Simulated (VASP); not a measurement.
OSZICAR of a VASP run on TiCo (CsCl type):

### OSZICAR
```
       N       E                     dE             d eps       ncg     rms          rms(c)
DAV:   1     0.156326396172E+03    0.15633E+03   -0.10533E+04  2352   0.191E+03
DAV:   2    -0.404602216710E+01   -0.16037E+03   -0.15783E+03  2364   0.412E+02
DAV:   3    -0.128165629878E+02   -0.87705E+01   -0.87036E+01  3714   0.107E+02
DAV:   4    -0.130637849909E+02   -0.24722E+00   -0.24640E+00  2862   0.149E+01
DAV:   5    -0.130744590913E+02   -0.10674E-01   -0.10674E-01  3456   0.276E+00    0.147E+01
DAV:   6    -0.114549298850E+02    0.16195E+01   -0.14321E+01  2588   0.588E+01    0.765E+00
DAV:   7    -0.129449816347E+02   -0.14901E+01   -0.25217E+01  3766   0.522E+01    0.197E+01
DAV:   8    -0.108004427656E+02    0.21445E+01   -0.13107E+01  3476   0.372E+01    0.173E+00
DAV:   9    -0.108280669434E+02   -0.27624E-01   -0.27990E-01  3340   0.552E+00    0.183E+00
DAV:  10    -0.108128125509E+02    0.15254E-01   -0.80416E-02  3504   0.370E+00    0.442E-01
DAV:  11    -0.108115657347E+02    0.12468E-02   -0.68438E-03  2948   0.101E+00    0.235E-01
DAV:  12    -0.108111881227E+02    0.37761E-03   -0.16747E-03  3688   0.385E-01    0.579E-02
DAV:  13    -0.108111613119E+02    0.26811E-04   -0.96871E-05  2824   0.108E-01    0.338E-02
DAV:  14    -0.108111540138E+02    0.72981E-05   -0.44252E-05  3366   0.670E-02    0.357E-03
DAV:  15    -0.108111539928E+02    0.21034E-07   -0.12002E-06  2670   0.146E-02    0.158E-03
DAV:  16    -0.108111540215E+02   -0.28668E-07   -0.87865E-08  1520   0.450E-03
   1 F= -.10811154E+02 E0= -.10810735E+02  d E =-.125619E-02
```

### Question
Which electronic solver shows in the log?

### Answer
It is blocked Davidson (ALGO = Normal, or the opening steps of other solvers). The INCAR had ALGO = Normal.

### Question
How was spin treated?

### Answer
Without spin polarisation: there is no mag entry.

### Question
Can the final energy be trusted as converged?

### Answer
The calculation finished and met its thresholds. It stopped with EDIFF = 1E-7, NELM = 100 (vdW-DF-cx, plane waves, VASP's PBE PAW potentials (set 64)).

The compound is TiCo in the CsCl type structure. This cell is one point of a volume scan, at 0.97 of the reference volume. The run is not spin-polarised, so no magnetic state was tried. The electron count is odd and the run is not spin-polarised, which forces a metal.
